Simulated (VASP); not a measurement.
An input for the unnamed code (written as the equivalent of a VASP run, and not itself run):

Unnamed-code input:
```yaml
crystal:
  lattice:
    - [0.0000000, 2.7700000, 2.7700000]
    - [2.7700000, 0.0000000, 2.7700000]
    - [2.7700000, 2.7700000, 0.0000000]
  atoms:
    - { symbol: Ba, position: [0.0000000, 0.0000000, 0.0000000] }
    - { symbol: O, position: [0.5000000, 0.5000000, 0.5000000] }
kpoints:
  mp_grid: { grid: [8, 8, 8] }
hamiltonian:
  xc: r2scan
  pseudopotentials: { kind: paw }
scf:
  occupations: { method: gaussian, width: 0.05 }
  max_iter: 100
relax:
  max_steps: 60
  f_tol: 0.01
  cell: {}
output: { forces: true, stress: true, eigenvalues: true }
```

Q: Translate this input to VASP (INCAR, KPOINTS, POSCAR, choice of POTCAR).

A: One answer among several that fit: 
**KPOINTS**
```
Automatic
0
G
  8 8 8
0 0 0
```

**INCAR**
```
SYSTEM = BaO
PREC = Accurate; ENCUT = 520; LREAL = .FALSE.
LASPH = .TRUE.
EDIFF = 1E-6; NELM = 100; ALGO = Normal
LMAXMIX = 4; LMIXTAU = .TRUE.
ISMEAR = 0; SIGMA = 0.05
METAGGA = R2SCAN
IBRION = 2; NSW = 60; ISIF = 3
EDIFFG = -0.01
LWAVE = .FALSE.; LCHARG = .FALSE.
```

POSCAR:
```
BaO
1.0
  0.0000000000   2.7700000000   2.7700000000
  2.7700000000   0.0000000000   2.7700000000
  2.7700000000   2.7700000000   0.0000000000
Ba O
1 1
Cart
  0.0000000000   0.0000000000   0.0000000000
  2.7700000000   2.7700000000   2.7700000000
```

POTCAR, in this order: Ba_sv O (PBE.64 set). Program: vasp_std.

The two are equivalent in intent, not identical: each code has its own PAW files, so the cut-off isn't converted (ENCUT is set for VASP's; basis.ecutwfc is left out, and the unnamed code then takes the one that its files recommend); the unnamed code stops its SCF on the density residual and VASP on the energy change (EDIFF).

The compound is BaO in the rock salt structure. This run relaxes it. Symmetry was kept, so distortions that lower it aren't found.
